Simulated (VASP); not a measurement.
# CsNbCl3 (Pm-3m) in VASP: a series of runs

One crystal, CsNbCl3, is run at these levels: PBEsol; tasks: single point, relaxation of cell and atoms.

Everything below comes from runs of VASP 6.6.1. Logs are shortened: lines on timing, memory, paths and dates and some standing lists are left out, and cuts for length are marked.

**1. The structure**

The structure is cubic, space group Pm-3m (No. 221). The conventional cell has a = 4.957 Å, b = 4.957 Å, c = 4.957 Å, α = 90.00°, β = 90.00°, γ = 90.00°. Cs (site symmetry m-3m) has 12 Cl at 3.51 Å as nearest neighbours. Nb (site symmetry m-3m) has 6 Cl at 2.48 Å as nearest neighbours. Cl (site symmetry 4/mmm) is surrounded by 2 Nb at 2.48 Å.

The cell was built by a generator and needn't be a form met in nature.

**2. Single point, PBEsol**

INCAR

```
PREC = Accurate
ENCUT = 520
EDIFF = 1E-7
ISMEAR = -1
SIGMA = 0.02
LREAL = False
LASPH = True
NELM = 60
ALGO = Normal
ISIF = 2
LWAVE = False
LCHARG = False
GGA = PS
NBANDS = 30
```

KPOINTS

```
Automatic mesh
0
Gamma
  4 4 4
```

POSCAR

```
CsNbCl3
1.0
    4.9573451657      0.0000000000      0.0000000000
    0.0000000000      4.9573451657      0.0000000000
    0.0000000000      0.0000000000      4.9573451657
Cs Nb Cl
1 1 3
Direct
    0.0000000000      0.0000000000      0.0000000000
    0.5000000000      0.5000000000      0.5000000000
    0.5000000000      0.5000000000      0.0000000000
    0.5000000000      0.0000000000      0.5000000000
    0.0000000000      0.5000000000      0.5000000000
```

Potentials or basis: VASP PAW PBE potentials, release 64 (Cs_sv, Nb_sv, Cl).

Run with:

```
> cat potpaw_PBE.64/Cs_sv/POTCAR potpaw_PBE.64/Nb_sv/POTCAR potpaw_PBE.64/Cl/POTCAR > POTCAR
> mpirun -np 1 vasp_std > vasp.out
```

OUTCAR:

```text
PREC = Accurate
   ENCUT = 520
   EDIFF = 1E-7
   ISMEAR = -1
   LREAL = False
   LASPH = True
   NELM = 60
   ISIF = 2
   GGA = PS

 ion  position               nearest neighbor table
   1  0.000  0.000  0.000-
   2  0.500  0.500  0.500-   3 2.48   4 2.48   5 2.48   3 2.48   4 2.48   5 2.48
   3  0.500  0.500  0.000-   2 2.48   2 2.48
   4  0.500  0.000  0.500-   2 2.48   2 2.48
   5  0.000  0.500  0.500-   2 2.48   2 2.48

  LATTYP: Found a simple cubic cell.
 ALAT       =     4.9573451657

  Lattice vectors:

 A1 = (   4.9573451657,   0.0000000000,   0.0000000000)
 A2 = (   0.0000000000,   4.9573451657,   0.0000000000)
 A3 = (   0.0000000000,   0.0000000000,   4.9573451657)

Analysis of symmetry for initial positions (statically):
=====================================================================
 Subroutine PRICEL returns:
 Original cell was already a primitive cell.

 Routine SETGRP: Setting up the symmetry group for a
 simple cubic supercell.

 Subroutine GETGRP returns: Found 48 space group operations
 (whereof 48 operations were pure point group operations)
 out of a pool of 48 trial point group operations.

The static configuration has the point symmetry O_h .

Analysis of symmetry for dynamics (positions and initial velocities):
=====================================================================
 Subroutine PRICEL returns:
 Original cell was already a primitive cell.

 Routine SETGRP: Setting up the symmetry group for a
 simple cubic supercell.

 Subroutine GETGRP returns: Found 48 space group operations
 (whereof 48 operations were pure point group operations)
 out of a pool of 48 trial point group operations.

The dynamic configuration has the point symmetry O_h .

 Subroutine INISYM returns: Found 48 space group operations
 (whereof 48 operations are pure point group operations),
 and found     1 'primitive' translations

----------------------------------------------------------------------------------------

                                     Primitive cell

  volume of cell :     121.8281

  direct lattice vectors                    reciprocal lattice vectors
     4.957345166  0.000000000  0.000000000     0.201720874  0.000000000  0.000000000
     0.000000000  4.957345166  0.000000000     0.000000000  0.201720874  0.000000000
[... 75 lines left out ...]
   NELM   =     60;   NELMIN=  2; NELMDL= -5     # of ELM steps
   EDIFF  = 0.1E-06   stopping-criterion for ELM
   LREAL  =      F    real-space projection
   EDIFFG = 0.1E-05   stopping-criterion for IOM
   NSW    =      0    number of steps for IOM
   IBRION =     -1    ionic relax: 0-MD 1-quasi-New 2-CG
   NFREE  =      0    steps in history (QN), initial steepest desc. (CG)
   ISIF   =      2    stress and relaxation
   ISYM   =      2    0-nonsym 1-usesym 2-fastsym
   POTIM  = 0.5000    time-step for ionic-motion
   TEBEG  =    0.0;   TEEND  =   0.0 temperature during run
   PSTRESS=    0.0 pullay stress
   NELECT =      43.0000    total number of electrons
   NUPDOWN=      -1.0000    fix difference up-down
   EMIN   =  10.00;   EMAX   =-10.00  energy-range for DOS
   EFERMI =   0.00;   METHOD = LEGACY
   ISMEAR =    -1;   SIGMA  =   0.02  broadening in eV -4-tet -1-fermi 0-gaus
   EFERMI_NEDOS =   21; number of points for ismear=-14 and -15
   IALGO  =     38    algorithm
   IMIX   =      4    mixing-type and parameters
     AMIX     =   0.40;   BMIX     =  1.00
     AMIX_MAG =   1.60;   BMIX_MAG =  1.00
  volume/ion in A,a.u.               =      24.37       164.43
  Fermi-wavevector in a.u.,A,eV,Ry     =   1.156952  2.186321 18.211899  1.338537
  Thomas-Fermi vector in A             =   2.293567
   LORBIT       =      0    0 simple, 1 ext, 2 COOP (PROOUT), +10 PAW based schemes
   GGA     = PS    functional components
   LHFCALC =     F    Hartree Fock is set to
   AEXX    =    0.0000 exact exchange contribution
   IVDW    =     0    specifies the selected vdW correction
   LEPSILON=     F    determine dielectric tensor
   LRPA    =     F    only Hartree local field effects (RPA)
 non-spin polarized calculation
  energy-cutoff  :      520.00
  volume of cell :      121.83
 maximum number of plane-waves:      3328
 NGX is ok and might be reduce to    40
   NGX = 19   NGY = 19   NGZ = 19

 number of electron      42.9999991 magnetization

 Free energy of the ion-electron system (eV)
  ---------------------------------------------------
  ext. energy  EPLUGINS =         0.00000000
  ---------------------------------------------------
  free energy    TOTEN  =       -23.83610070 eV

  energy without entropy =      -23.82418042  energy(sigma->0) =      -23.83014056

 E-fermi :   5.8419     XC(G=0):  -9.7390

 val. band max:        5.8256470122   @ k =   0.2500   0.2500   0.2500
 cond. band min:       5.8480574141   @ k =   0.5000   0.2500   0.2500
 fundamental gap:      0.0224104019
 Fermi energy:         5.8419434274

 k-point     1 :       0.0000    0.0000    0.0000
  band No.  band energies     occupation
      1     -49.8977      2.00000
      2     -26.0828      2.00000
      3     -26.0828      2.00000
      4     -26.0828      2.00000
      5     -16.6499      2.00000
      6     -11.9845      2.00000
[... 319 lines left out ...]
     29      10.6536      0.00000
     30      11.7491      0.00000

------------------------ aborting loop because EDIFF is reached ----------------------------------------

  FORCE on cell =-STRESS in cart. coord.  units (eV):
  Direction    XX          YY          ZZ          XY          YZ          ZX
  --------------------------------------------------------------------------------------
  -------------------------------------------------------------------------------------
  Total        0.0139889      0.0139889      0.0139889     -0.0000000      0.0000000      0.0000000
  in kB        0.1839693      0.1839693      0.1839693     -0.0000000      0.0000000      0.0000000
  external PRESSURE =       0.1839693 kB  Pullay stress =       0.0000000 kB

 VOLUME and BASIS-vectors are now :
 -----------------------------------------------------------------------------
  energy-cutoff  :      520.00
  volume of cell :      121.83
      direct lattice vectors                 reciprocal lattice vectors
     4.957345166  0.000000000  0.000000000     0.201720874  0.000000000  0.000000000
     0.000000000  4.957345166  0.000000000     0.000000000  0.201720874  0.000000000
     0.000000000  0.000000000  4.957345166     0.000000000  0.000000000  0.201720874

 POSITION                                       TOTAL-FORCE (eV/Angst)
 -----------------------------------------------------------------------------------
      0.00000      0.00000      0.00000         0.000000      0.000000      0.000000
      2.47867      2.47867      2.47867         0.000000      0.000000      0.000000
      2.47867      2.47867      0.00000         0.000000      0.000000      0.000000
      2.47867      0.00000      2.47867         0.000000      0.000000      0.000000
      0.00000      2.47867      2.47867         0.000000      0.000000      0.000000
 -----------------------------------------------------------------------------------
    total drift:                                0.000000      0.000000     -0.000000

  FREE ENERGIE OF THE ION-ELECTRON SYSTEM (eV)
  ---------------------------------------------------
  free  energy   TOTEN  =       -23.8361006979 eV

  energy  without entropy=      -23.8241804163  energy(sigma->0) =      -23.83014056
```

stdout:

```text
POSCAR found type information on POSCAR CsNbCl
 POSCAR found :  3 types and       5 ions
 scaLAPACK will be used
 -----------------------------------------------------------------------------
|                                                                             |
|                                                                             |
|     You enforced a specific xc type in the INCAR file but a different       |
|     I HOPE YOU KNOW WHAT YOU ARE DOING!                                     |
|                                                                             |
 -----------------------------------------------------------------------------

 LDA part: xc-table for (Slater+PW92), standard interpolation
 POSCAR, INCAR and KPOINTS ok, starting setup
 FFT: planning ... GRIDC
 FFT: planning ... GRID_SOFT
 FFT: planning ... GRID
 WAVECAR not read
 entering main loop
```

It took 38 s on 1 thread of AMD EPYC 7R13 (Zen 3), shared host; peak memory 0.22 GiB.

Results:

```yaml
Free_energy: -23.8361 eV
Pressure: 0.0 GPa
Band_gap_on_the_k_mesh: none (metal or under the smearing width)
```

Caveat: the PAW data sets were made with another functional, which shifts forces and pressure a little; an odd number of electrons without spin polarisation forces a metal; a magnetic or distorted state may lie lower.

**3. Relaxation of cell and atoms, PBEsol**

This run uses another cell than the first one, of 30.90 Å³/atom, 1.268 times its volume.

INCAR

```
PREC = Accurate
ENCUT = 600
EDIFF = 1E-6
ISMEAR = -1
SIGMA = 0.02
LREAL = False
LASPH = True
NELM = 80
ALGO = Normal
ISIF = 3
LWAVE = False
LCHARG = False
GGA = PS
IBRION = 2
NSW = 100
EDIFFG = -0.01
```

KPOINTS

```
regular mesh
0
Gamma
  4 4 4
```

Edit POSCAR of step 2 so:

```diff
@@ -2,5 +2,5 @@
 1.0
-    4.9573451657      0.0000000000      0.0000000000
-    0.0000000000      4.9573451657      0.0000000000
-    0.0000000000      0.0000000000      4.9573451657
+    5.3658000000      0.0000000000      0.0000000000
+    0.0000000000      5.3658000000      0.0000000000
+    0.0000000000      0.0000000000      5.3658000000
 Cs Nb Cl
```

Potentials or basis: VASP PAW PBE potentials, release 64 (Cs_sv, Nb_sv, Cl).

Run with:

```
> cat potpaw_PBE.64/Cs_sv/POTCAR potpaw_PBE.64/Nb_sv/POTCAR potpaw_PBE.64/Cl/POTCAR > POTCAR
> mpirun -np 1 vasp_std > vasp.out
```

It took 3.4 min on 1 thread of AMD EPYC 7R13 (Zen 3), shared host; peak memory 0.33 GiB.

Results (log left out):

| Property | Result |
| --- | --- |
| Free energy | -23.8398 eV |
| Relaxed volume | 24.41 Å³/atom |
| Relaxed cell | a = 4.960 Å, b = 4.960 Å, c = 4.960 Å, α = 90.00°, β = 90.00°, γ = 90.00° |
| Space group after relaxing (to 0.05 Å) | Pm-3m (No. 221) |
| Energy gained by relaxing | 181.2 meV/atom |
| Ionic steps | 5 |
| Pressure after relaxing | 0.0 GPa |
| Band gap on the k mesh | none (metal or under the smearing width) |

The path:
```csv
step,energy change (eV),largest force (eV/Å),pressure (GPa),volume (Å³)
1,0.0000,0.0000,-7.03,154.49
2,-0.8837,0.0000,-1.66,126.13
3,-0.9060,0.0000,-0.09,122.17
4,-0.9058,0.0000,0.17,121.58
5,-0.9060,0.0000,-0.04,122.06
```

Final structure:
```
Cs Nb Cl
1.0
     4.96046    0.00000    0.00000
     0.00000    4.96046    0.00000
     0.00000    0.00000    4.96046
Cs Nb Cl
1 1 3
Direct
  0.00000 0.00000 0.00000
  0.50000 0.50000 0.50000
  0.50000 0.50000 0.00000
  0.50000 0.00000 0.50000
  0.00000 0.50000 0.50000
```

Levels at points of the mesh, in eV from the Fermi level:
```csv
k point,band 17,band 18,band 19,band 20,band 21,band 22,band 23,band 24,band 25
"(0.00, 0.00, 0.00)",-5.04,-4.47,-4.47,-4.47,-1.34,-1.34,-1.34,0.35,0.35
"(0.50, 0.00, 0.00)",-5.50,-5.34,-4.84,-4.84,-1.23,0.30,0.30,0.37,1.61
"(0.50, 0.50, 0.00)",-5.87,-5.03,-5.03,-4.24,0.33,0.33,0.89,1.07,4.28
"(0.50, 0.50, 0.50)",-6.03,-4.21,-4.21,-4.21,1.19,1.19,1.19,2.83,2.83
```

Caveat: the volume moved by over 15 % at a fixed basis, so the end points are rough; the PAW data sets were made with another functional, which shifts forces and pressure a little; an odd number of electrons without spin polarisation forces a metal; a magnetic or distorted state may lie lower.
